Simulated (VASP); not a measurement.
A 63-atom supercell of InP (zinc blende) holds In vacancy in charge state +0. It is relaxed twice in PBE, and the energy of each geometry is then computed in HSE06 without further relaxation, with the total moment held at 1 and at 3 μB. The energies are HSE06 screened hybrid, VASP's PBE PAW potentials (set 64) (plane waves; VASP) values and carry that method's errors. Settings: PREC = Normal, LREAL = Auto, ISYM = 0, EDIFF = 1E-5, 400 eV cut-off, 1×1×1 Γ-centred mesh, Gaussian smearing of 0.050 eV, potentials In P.

The supercell is sampled at Γ alone, which is coarse: total energies, pressure and levels can be off, energies of defects by several tenths of an eV.

Question: Which spin state lies lower, and by how much?

Answer: The state with 3 μB lies lower, by 0.21 eV.

The cell is a supercell with a defect, built from InP (zinc blende). The cell's shape and the atoms' positions come from PBE relaxations.
